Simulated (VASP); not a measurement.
Input:

```
CELL_PARAMETERS angstrom
      0.00000     2.36220     2.36220
      2.36220     0.00000     2.36220
      2.36220     2.36220     0.00000
ATOMIC_POSITIONS crystal
  Cd 0.00000 0.00000 0.00000
  O  0.50000 0.50000 0.50000
```

Computed with r2SCAN meta-GGA with spin-orbit coupling, VASP's PBE PAW potentials (set 64) (plane waves; VASP). Run with 520 eV cut-off, 9×9×9 Γ-centred mesh, Gaussian smearing of 0.050 eV, potentials Cd O.

Q: Give the energies of bands 7 to 20 at the high-symmetry points, in eV from the Fermi level.

A: 
```csv
band,Γ,X,U,L,W
7,-6.61,-6.33,-6.71,-7.29,-6.78
8,-6.61,-6.33,-6.71,-7.29,-6.78
9,-6.39,-5.96,-6.25,-6.34,-6.31
10,-6.39,-5.96,-6.25,-6.34,-6.31
11,-6.39,-5.73,-6.01,-6.25,-5.81
12,-6.39,-5.73,-6.01,-6.25,-5.81
13,-1.36,-4.25,-3.37,-3.80,-2.98
14,-1.36,-4.25,-3.37,-3.80,-2.98
15,-1.30,-2.31,-2.83,-0.04,-2.96
16,-1.30,-2.31,-2.83,-0.04,-2.96
17,-1.30,-2.24,-1.26,-0.01,-1.82
18,-1.30,-2.24,-1.26,-0.01,-1.82
19,0.01,4.47,6.01,5.02,6.56
20,0.01,4.47,6.01,5.02,6.56
```

It has no gap at this level: it comes out as a metal or semimetal.

The compound is CdO in the rock salt structure. It was relaxed first.
